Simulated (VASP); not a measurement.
These are PBE GGA, VASP's PBE PAW potentials (set 64) (plane waves; VASP 6.6.1) values and carry that method's errors.

Input for VASP

### KPOINTS
```
Automatic mesh
0
Gamma
5 5 5
0 0 0
```

File POSCAR:
```
GeF4
1
   -2.6560000000     2.6560000000     2.6560000000
    2.6560000000    -2.6560000000     2.6560000000
    2.6560000000     2.6560000000    -2.6560000000
Ge F
1 4
Direct
  0.0000000000   0.0000000000   0.0000000000
  0.0000000000   0.6305800000   0.0000000000
  0.3694200000   0.3694200000   0.3694200000
  0.6305800000   0.0000000000   0.0000000000
  0.0000000000   0.0000000000   0.6305800000
```

**INCAR**
```
ENCUT = 700   ! plane-wave cut-off (eV)
ALGO = Normal   ! blocked Davidson
LCHARG = .FALSE.
GGA = PE   ! PBE
LREAL = .FALSE.   ! projection in real space or not
SYSTEM = GeF4
PREC = Accurate
ISIF = 2
SIGMA = 0.05   ! width (eV)
LASPH = .TRUE.   ! aspherical one-centre terms
EDIFF = 1E-6
ISMEAR = 0   ! Gaussian
LMAXMIX = 4
LWAVE = .FALSE.
NELM = 100
```

POTCAR, in this order: Ge_d F (PBE.64 set). Program: vasp_std.

What VASP printed:

OSZICAR:
```
       N       E                     dE             d eps       ncg     rms          rms(c)
DAV:   1     0.522173716369E+03    0.52217E+03   -0.27173E+04   620   0.387E+03
DAV:   2     0.364542123444E+02   -0.48572E+03   -0.47162E+03   604   0.901E+02
DAV:   3    -0.232354054314E+02   -0.59690E+02   -0.59506E+02   536   0.209E+02
DAV:   4    -0.259881359105E+02   -0.27527E+01   -0.27495E+01   661   0.495E+01
DAV:   5    -0.260478748121E+02   -0.59739E-01   -0.59709E-01   560   0.700E+00    0.107E+01
DAV:   6    -0.233500071640E+02    0.26979E+01   -0.91771E+00   702   0.797E+01    0.439E+00
DAV:   7    -0.233230017533E+02    0.27005E-01   -0.85811E-01   604   0.704E+00    0.240E+00
DAV:   8    -0.232919895066E+02    0.31012E-01   -0.14723E-01   652   0.551E+00    0.466E-01
DAV:   9    -0.232897877691E+02    0.22017E-02   -0.22279E-02   783   0.477E+00    0.156E-01
DAV:  10    -0.232903053062E+02   -0.51754E-03   -0.36968E-03   610   0.555E-01    0.747E-02
DAV:  11    -0.232903491808E+02   -0.43875E-04   -0.28539E-04   589   0.232E-01    0.398E-02
DAV:  12    -0.232903536144E+02   -0.44336E-05   -0.14750E-05   658   0.464E-02    0.201E-02
DAV:  13    -0.232903557616E+02   -0.21472E-05   -0.11083E-05   614   0.923E-02    0.249E-03
DAV:  14    -0.232903558390E+02   -0.77413E-07   -0.62058E-07   378   0.134E-02
   1 F= -.23290356E+02 E0= -.23290356E+02  d E =-.249087E-15
```

OUTCAR:
```
------------------------ aborting loop because EDIFF is reached ----------------------------------------
  FORCE on cell =-STRESS in cart. coord.  units (eV):
  Direction    XX          YY          ZZ          XY          YZ          ZX
  --------------------------------------------------------------------------------------
  Total        1.9175013      1.9175013      1.9175013     -0.0000000      0.0000000     -0.0000000
  in kB       40.9922777     40.9922777     40.9922777     -0.0000000      0.0000000     -0.0000000
  external PRESSURE =      40.9922777 kB  Pullay stress =       0.0000000 kB
  volume of cell :       74.95
      direct lattice vectors                 reciprocal lattice vectors
    -2.656000000  2.656000000  2.656000000     0.000000000  0.188253012  0.188253012
     2.656000000 -2.656000000  2.656000000     0.188253012  0.000000000  0.188253012
     2.656000000  2.656000000 -2.656000000     0.188253012  0.188253012  0.000000000
  FREE ENERGIE OF THE ION-ELECTRON SYSTEM (eV)
  ---------------------------------------------------
  free  energy   TOTEN  =       -23.2903558390 eV

  energy  without entropy=      -23.2903558390  energy(sigma->0) =      -23.29035584
```
(Selected blocks of OUTCAR.)

The structure comes from a computed database's GeF4 entry (I-43m); how it stands against other phases isn't given here. The cell was not relaxed at this level. The run is one of a series of settings (ENCUT = 700 against the base run), some of them coarse on purpose.
